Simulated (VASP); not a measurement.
Computed with PBE GGA, VASP's PBE PAW potentials (set 64) (plane waves; VASP).

The input files of a VASP run:

**KPOINTS**
```
Automatic mesh
0
Gamma
12 12 8
0 0 0
```

File POSCAR:
```
TiAl
1
    2.7878977709     0.0000000000     0.0000000000
    0.0000000000     2.7878977709    -0.0000000000
    0.0000000000    -0.0000000000     4.0085964898
Ti Al
1 1
Direct
  0.0000000000   0.0000000000   0.0000000000
  0.5000000000   0.5000000000   0.5000000000
```

INCAR:
```
SYSTEM = TiAl
PREC = Accurate
ENCUT = 480
EDIFF = 1E-7
NELM = 100
ALGO = Normal
LREAL = .FALSE.
LASPH = .TRUE.
ISMEAR = 1
SIGMA = 0.1
GGA = PE
LMAXMIX = 4
LWAVE = .FALSE.
LCHARG = .FALSE.
ISIF = 3
IBRION = 2
NSW = 40
EDIFFG = -0.01
PSTRESS = 50
```

POTCAR, in this order: Ti_sv Al (PBE.64 set). Program: vasp_std.

Task: Predict the energy per atom (σ→0), pressure, band gap (on the k-mesh).

Result: 
energy per atom (σ→0): -6187 meV/atom
band gap (on the k-mesh): none (metal, semimetal or under 0.01 eV)
pressure: 4.96 GPa

OSZICAR:
```
...
DAV:   9    -0.123737435479E+02    0.12582E-02   -0.24701E-02  3782   0.210E+00    0.239E-01
DAV:  10    -0.123739573081E+02   -0.21376E-03   -0.15792E-03  3823   0.466E-01    0.546E-02
DAV:  11    -0.123739356012E+02    0.21707E-04   -0.38842E-04  4010   0.222E-01    0.467E-02
DAV:  12    -0.123739376291E+02   -0.20279E-05   -0.30437E-05  3489   0.626E-02    0.105E-02
DAV:  13    -0.123739373279E+02    0.30124E-06   -0.89295E-07  4247   0.967E-03    0.677E-03
DAV:  14    -0.123739375062E+02   -0.17833E-06   -0.67533E-07  3367   0.109E-02    0.682E-04
DAV:  15    -0.123739375116E+02   -0.54333E-08   -0.30590E-08  1734   0.179E-03
   1 F= -.11401626E+02 E0= -.11401848E+02  d E =-.114016E+02
```

The compound is TiAl in the L1_0 structure. It was relaxed first under an external pressure of 5 GPa. The electron count is odd and the run is not spin-polarised, which forces a metal.
